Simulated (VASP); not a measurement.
Elastic constants (GPa) of a crystal from PBEsol GGA, VASP's PBE PAW potentials (set 64) run with VASP 6.6.1:

```tsv
	xx	yy	zz	yz	xz	xy
xx	22.7	8.2	5.9	-0.3	0.0	0.0
yy	8.2	22.7	5.9	0.3	0.0	0.0
zz	5.9	5.9	12.5	0.0	0.0	0.0
yz	-0.3	0.3	0.0	3.3	0.0	0.0
xz	0.0	0.0	0.0	0.0	3.3	-0.3
xy	0.0	0.0	0.0	0.0	-0.3	7.2
```

Q: Work out the Voigt, Reuss and Hill moduli, Young's modulus and Poisson's ratio.

A: All eigenvalues are positive (smallest 3.3 GPa), so the crystal is stable. K_V = (C11+C22+C33+2(C12+C13+C23))/9 = (57.9 + 2×20.0)/9 = 10.9 GPa; G_V = (57.9 − 20.0 + 3×13.8)/15 = 5.3 GPa. From the compliances, K_R = 9.8 GPa and G_R = 4.6 GPa. Hill: K = 10.3 GPa, G = 4.9 GPa, E = 9KG/(3K+G) = 12.8 GPa, ν = (3K−2G)/(2(3K+G)) = 0.294. K/G = 2.10, above Pugh's 1.75; universal anisotropy A^U = 0.88.

Q: With a density of 6.08 g/cm³, what are the mean sound speeds?

A: v_l = √((K+4G/3)/ρ) = 1.67 km/s and v_t = √(G/ρ) = 0.90 km/s. The crystal is PbI2 (space group R-3m), trigonal.

The structure comes from a measured PbI2 entry (R-3m) of the Crystallography Open Database, whose conditions weren't checked. It was relaxed first.
